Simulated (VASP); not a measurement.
Input:

```xyz
2
Lattice="0.0000 3.3262 3.3262 3.3262 0.0000 3.3262 3.3262 3.3262 0.0000" Properties=species:S:1:pos:R:3 pbc="T T T"
Sn     0.0000     0.0000     0.0000
Sn     1.6631     1.6381     1.6631
```

Level of theory: PBE GGA, VASP's PBE PAW potentials (set 64) (plane waves; VASP 6.6.1). Settings: 480 eV cut-off, 10×10×10 Γ-centred mesh, first-order Methfessel-Paxton smearing of 0.10 eV, potentials Sn_d.

Give the force on each atom (eV/Å).

| atom | Fx | Fy | Fz |
|---|---|---|---|
| Sn1 | 0.000 | -0.146 | 0.000 |
| Sn2 | 0.000 | 0.146 | 0.000 |

Give the stress tensor in GPa (positive for a compressed cell).

```
0.04  0.00  0.41
0.00  0.04  0.00
0.41  0.00  0.04
```
The pressure is its mean diagonal, 0.04 GPa.

The compound is Sn in the diamond structure, grey tin, stable below 13 °C. This cell was strained or had an atom moved on purpose.
